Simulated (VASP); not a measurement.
Given:

```xyz
2
Lattice="2.8800 0.0000 0.0000 0.0000 2.8800 0.0000 0.0000 0.0000 2.8800" Properties=species:S:1:pos:R:3 pbc="T T T"
Cr     0.0000     0.0000     0.0000
Cr     1.4400     1.4400     1.4400
```
Starting moments (μB, in the order of the record's atoms Cr Cr): 1.5 -1.5.

Level of theory: vdW-DF-cx, VASP's PBE PAW potentials (set 64) (plane waves; VASP). Settings: 520 eV cut-off, 11×11×11 Γ-centred mesh, first-order Methfessel-Paxton smearing of 0.10 eV, potentials Cr_pv.

Energy and stress use the plane-wave basis of the starting cell.

**Question.** The ions, cell shape and volume are relaxed. Give the cell that the relaxation ends in.

**Answer.** 
```xyz
2
Lattice="2.8160 0.0000 0.0000 0.0000 2.8160 0.0000 0.0000 0.0000 2.8160" Properties=species:S:1:pos:R:3 pbc="T T T"
Cr     0.0000     0.0000     0.0000
Cr     1.4080     1.4080     1.4080
```
Space group Im-3m (229), at a tolerance of 0.03 Å. The cell ends with 0.00 μB, on the sites 0.00 0.00 μB.

**Question.** How do energy and volume change from the first to the last step?

**Answer.** The energy (σ→0) changes by -30.2 meV/atom and the volume by -6.5 %, in 11 ionic steps.

| step | E(σ→0) (eV) | max force (eV/Å) | pressure (GPa) | volume (Å³) |
|---|---|---|---|---|
| 1 | -13.7870 | 0.000 | -12.68 | 23.89 |
| 2 | -13.7398 | 0.000 | 23.57 | 20.77 |
| 3 | -13.8470 | 0.000 | -1.71 | 22.43 |
| 4 | -13.8475 | 0.000 | 0.15 | 22.31 |
| 5 | -13.8475 | 0.000 | -0.32 | 22.34 |
| 6 | -13.8475 | 0.000 | -0.19 | 22.33 |
| 7 | -13.8475 | 0.000 | -0.15 | 22.33 |
| 8 | -13.8475 | 0.000 | -0.18 | 22.33 |
| 9 | -13.8475 | 0.000 | -0.18 | 22.33 |
| 10 | -13.8475 | 0.000 | -0.15 | 22.33 |
| 11 | -13.8475 | 0.000 | -0.11 | 22.33 |

The crystal is bcc Cr, started in antiferromagnetic order. The run loses that order and ends non-magnetic, so the relaxed cell is that of the non-magnetic state. Symmetry was kept, so distortions that lower it aren't found.
